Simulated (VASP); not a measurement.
LaBi, 2 atoms in the cell. It takes space group Fm-3m (No. 225, cubic). The conventional cell has a = 6.660 Å, b = 6.660 Å, c = 6.660 Å, α = 90.00°, β = 90.00°, γ = 90.00°. La (site symmetry m-3m) has 6 Bi at 3.33 Å as nearest neighbours. Bi (site symmetry m-3m) has 6 La at 3.33 Å as nearest neighbours. The cell was relaxed by an earlier calculation.

- Program: VASP 6.6.1
- Task: single point
- Functional: PBE
- Potentials or basis: VASP PAW PBE potentials, release 64 (La, Bi_d)
- Cutoff: 520 eV
- k mesh: 11 × 11 × 11
- Occupations: fermi-dirac, width 0.05 eV
- Spin: no spin polarisation
- Dipole correction: no
- Further INCAR settings: ALGO = Normal; EDIFF = 1e-06; NBANDS = 20

Potentials or basis: VASP PAW PBE potentials, release 64 (La, Bi_d).

The run is started by

```console
$ cat potpaw_PBE.64/La/POTCAR potpaw_PBE.64/Bi_d/POTCAR > POTCAR
$ mpirun -np 1 vasp_std > vasp.out
```

Hardware: 1 thread of Intel(R) Xeon(R) 6975P-C (Granite Rapids), with other jobs on the host.

Q: Estimate the wall time of this run.

A: Run time: 29 s on 1 thread of Intel(R) Xeon(R) 6975P-C (Granite Rapids), on a shared host, peak memory 0.27 GiB. Counts: scf iterations 12, k points 56.
